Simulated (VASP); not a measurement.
**VASP inputs for LaAs (zincblende)**

INCAR, step 1 (ground state)

```
GGA = PE
EDIFF = 1E-7
NELM = 120
LWAVE = .TRUE.
ISMEAR = 0
PREC = Accurate
ENCUT = 450
LREAL = .FALSE.
LASPH = .TRUE.
LCHARG = .FALSE.
SIGMA = 0.01
```

INCAR, step 2 (empty bands)

```
PREC = Accurate
LOPTICS = .TRUE.
SIGMA = 0.01
GGA = PE
EDIFF = 1E-7
LCHARG = .FALSE.
ISTART = 1
LWAVE = .TRUE.
NBANDS = 242
NELM = 1
LASPH = .TRUE.
ENCUT = 450
ALGO = Exact
LREAL = .FALSE.
ISMEAR = 0
```

INCAR, step 3 (GW)

```
ENCUTGWSOFT = 120
SIGMA = 0.01
LASPH = .TRUE.
ISTART = 1
NBANDSGW = 16
NELM = 120
ISMEAR = 0
LWAVE = .FALSE.
EDIFF = 1E-7
NBANDS = 242
GGA = PE
NELMGW = 3
ENCUTGW = 120
PREC = Accurate
LCHARG = .FALSE.
NOMEGA = 64
ENCUT = 450
ALGO = EVGW0
PRECFOCK = Fast
LREAL = .FALSE.
```

KPOINTS

```
KPOINTS created by Atomic Simulation Environment
0
Gamma
4 4 4
0 0 0
```

POSCAR

```
La As
 1.0000000000000000
    -0.0000000000000000    3.4001315533467720    3.4001315533467720
     3.4001315533467720    0.0000000000000000    3.4001315533467720
     3.4001315533467720    3.4001315533467720    0.0000000000000000
 La  As
   1   1
Cartesian
  0.0000000000000000  0.0000000000000000 -0.0000000000000000
  1.7000657766733860  1.7000657766733860  1.7000657766733860
```

VASP ran with the GW set of PAW datasets (16 valence electrons in the cell).

**Question.** What does this run give?

**Answer.** PBE gap on the mesh 1.44 eV; G₀W₀ gap on the mesh 1.83 eV.

**Question.** How does updating the eigenvalues in G change the gap?

**Answer.** Gap on the mesh by iteration: 1.83, 1.95, 1.98 eV.

The VASP run behind this (2 atoms in its input) needed 24 min on one MPI rank of Intel Xeon Platinum 8488C. Launch command: `mpirun -np 1 vasp_std`. The host was shared, so the time is rough.
